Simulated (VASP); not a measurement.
Level of theory: LDA (Ceperley-Alder, Perdew-Zunger), VASP's LDA PAW potentials (set 64) (plane waves; VASP).

The input files of a VASP run:

File POSCAR:
```
Li2S
1
    0.0000000000     2.7546432915     2.7546432915
    2.7546432915     0.0000000000     2.7546432915
    2.7546432915     2.7546432915     0.0000000000
Li S
2 1
Direct
  0.2500000000   0.2500000000   0.2500000000
  0.7500000000   0.7500000000   0.7500000000
  0.0000000000   0.0000000000   0.0000000000
```

INCAR:
```
ALGO = Normal
EDIFF = 1E-7
ENCUT = 520
ISIF = 2
ISMEAR = 0
LASPH = .TRUE.
LCHARG = .FALSE.
LREAL = .FALSE.
LWAVE = .FALSE.
NELM = 100
PREC = Accurate
SIGMA = 0.05
SYSTEM = Li2S
```

KPOINTS:
```
Automatic
0
Gamma
  8 8 8
```

POTCAR, in this order: Li_sv S (LDA.64 set). Program: vasp_std.

The run wrote:

File OUTCAR:
```
 ion  position               nearest neighbor table
   1  0.250  0.250  0.250-   3 2.39   3 2.39   3 2.39   3 2.39
   2  0.750  0.750  0.750-   3 2.39   3 2.39   3 2.39   3 2.39
   3  0.000  0.000  0.000-   2 2.39   2 2.39   2 2.39   1 2.39   2 2.39   1 2.39   1 2.39   1 2.39
  LATTYP: Found a face centered cubic cell.
 ALAT       =     5.5092865830
 Subroutine PRICEL returns:
 Original cell was already a primitive cell.
 Subroutine GETGRP returns: Found 48 space group operations
The static configuration has the point symmetry O_h .
The dynamic configuration has the point symmetry O_h .
 Subroutine INISYM returns: Found 48 space group operations
 Subroutine IBZKPT returns following result:
 Found     29 irreducible k-points:

 Following reciprocal coordinates:
            Coordinates               Weight
  0.000000  0.000000  0.000000      1.000000
  0.125000  0.000000  0.000000      8.000000
  0.250000  0.000000  0.000000      8.000000
  0.375000  0.000000  0.000000      8.000000
  0.500000  0.000000  0.000000      4.000000
  0.125000  0.125000  0.000000      6.000000
  0.250000  0.125000  0.000000     24.000000
  0.375000  0.125000  0.000000     24.000000
  0.500000  0.125000  0.000000     24.000000
 -0.375000  0.125000  0.000000     24.000000
 -0.250000  0.125000  0.000000     24.000000
 -0.125000  0.125000  0.000000     12.000000
  0.250000  0.250000  0.000000      6.000000
  0.375000  0.250000  0.000000     24.000000
  0.500000  0.250000  0.000000     24.000000
 -0.375000  0.250000  0.000000     24.000000
 -0.250000  0.250000  0.000000     12.000000
  0.375000  0.375000  0.000000      6.000000
  0.500000  0.375000  0.000000     24.000000
 -0.375000  0.375000  0.000000     12.000000
  0.500000  0.500000  0.000000      3.000000
  0.375000  0.250000  0.125000     24.000000
  0.500000  0.250000  0.125000     48.000000
...
```

### OSZICAR
```
       N       E                     dE             d eps       ncg     rms          rms(c)
DAV:   1     0.365493115898E+02    0.36549E+02   -0.56168E+03   580   0.119E+03
DAV:   2    -0.753816735930E+01   -0.44087E+02   -0.43127E+02   724   0.197E+02
DAV:   3    -0.131143508299E+02   -0.55762E+01   -0.55555E+01  1026   0.566E+01
DAV:   4    -0.133391355826E+02   -0.22478E+00   -0.22459E+00   850   0.128E+01
DAV:   5    -0.133428989241E+02   -0.37633E-02   -0.37629E-02   920   0.158E+00    0.413E+00
DAV:   6    -0.130431936061E+02    0.29971E+00   -0.61554E-01   626   0.354E+00    0.310E+00
DAV:   7    -0.130094859904E+02    0.33708E-01   -0.17578E-01   832   0.199E+00    0.174E+00
DAV:   8    -0.130083080568E+02    0.11779E-02   -0.21190E-02   734   0.107E+00    0.536E-01
DAV:   9    -0.130078209404E+02    0.48712E-03   -0.18029E-03   748   0.233E-01    0.200E-01
DAV:  10    -0.130078982941E+02   -0.77354E-04   -0.16817E-04   680   0.945E-02    0.563E-02
DAV:  11    -0.130078991208E+02   -0.82671E-06   -0.96000E-06   856   0.291E-02    0.219E-02
DAV:  12    -0.130078992555E+02   -0.13466E-06   -0.21460E-06   686   0.943E-03    0.138E-02
DAV:  13    -0.130078991547E+02    0.10076E-06   -0.34511E-07   716   0.463E-03    0.238E-03
DAV:  14    -0.130078991508E+02    0.38976E-08   -0.11129E-08   340   0.112E-03
   1 F= -.13007899E+02 E0= -.13007899E+02  d E =-.233354E-19
```

### OUTCAR
```
------------------------ aborting loop because EDIFF is reached ----------------------------------------
  FORCE on cell =-STRESS in cart. coord.  units (eV):
  Direction    XX          YY          ZZ          XY          YZ          ZX
  --------------------------------------------------------------------------------------
  Total        0.3852698      0.3852698      0.3852698      0.0000000      0.0000000     -0.0000000
  in kB       14.7655443     14.7655443     14.7655443      0.0000000      0.0000000     -0.0000000
  external PRESSURE =      14.7655443 kB  Pullay stress =       0.0000000 kB
  volume of cell :       41.80
      direct lattice vectors                 reciprocal lattice vectors
     0.000000000  2.754643291  2.754643291    -0.181511705  0.181511705  0.181511705
     2.754643291  0.000000000  2.754643291     0.181511705 -0.181511705  0.181511705
     2.754643291  2.754643291  0.000000000     0.181511705  0.181511705 -0.181511705
 POSITION                                       TOTAL-FORCE (eV/Angst)
 -----------------------------------------------------------------------------------
      1.37732      1.37732      1.37732        -0.000000     -0.000000     -0.000000
      4.13196      4.13196      4.13196         0.000000      0.000000      0.000000
      0.00000      0.00000      0.00000         0.000000      0.000000     -0.000000
 -----------------------------------------------------------------------------------
    total drift:                                0.000000     -0.000000      0.000000
  FREE ENERGIE OF THE ION-ELECTRON SYSTEM (eV)
  ---------------------------------------------------
  free  energy   TOTEN  =       -13.0078991508 eV

  energy  without entropy=      -13.0078991508  energy(sigma->0) =      -13.00789915
```
(Selected blocks of OUTCAR.)

The compound is Li2S in the antifluorite structure. This cell is one point of a volume scan, at 0.97 of the reference volume.
